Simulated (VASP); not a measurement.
Consider the following.

```cif
data_Al2Pt
_chemical_formula_sum 'Al2 Pt1'
_space_group_name_H-M_alt 'P 1'
_space_group_IT_number 1
_cell_length_a 4.16789
_cell_length_b 4.16789
_cell_length_c 4.16789
_cell_angle_alpha 60.000
_cell_angle_beta 60.000
_cell_angle_gamma 60.000
loop_
_space_group_symop_operation_xyz
  'x, y, z'
loop_
_atom_site_label
_atom_site_type_symbol
_atom_site_fract_x
_atom_site_fract_y
_atom_site_fract_z
_atom_site_occupancy
Al1 Al 0.25000 0.25000 0.25000 1
Al2 Al 0.75000 0.75000 0.75000 1
Pt1 Pt 0.00000 0.00000 0.00000 1
```

The numbers are results of PBEsol GGA, VASP's PBE PAW potentials (set 64) (plane waves; VASP), not measurements. Settings: 480 eV cut-off, 8×8×8 Γ-centred mesh, first-order Methfessel-Paxton smearing of 0.10 eV, potentials Al Pt.

Each relaxation starts from this cell; other phases were not tried.

Problem. The cell is relaxed at 5 GPa. What happens?

Solution. The volume per atom goes from 17.07 to 16.52 Å³ (-3.2 %), and the cell stays cubic, with the conventional cell (the one given above is primitive) at a = b = c = 5.831 Å, α = β = γ = 90.00°, space group Fm-3m.

Problem. The cell is relaxed at 15 GPa. What happens?

Solution. The volume per atom goes from 17.07 to 15.63 Å³ (-8.4 %), and the cell stays cubic, with the conventional cell at a = b = c = 5.724 Å, α = β = γ = 90.00°, space group Fm-3m.

Failed runs are left out, and for metals the shear rows, which the mesh's noise covers.

The compound is PtAl2 in the fluorite structure.
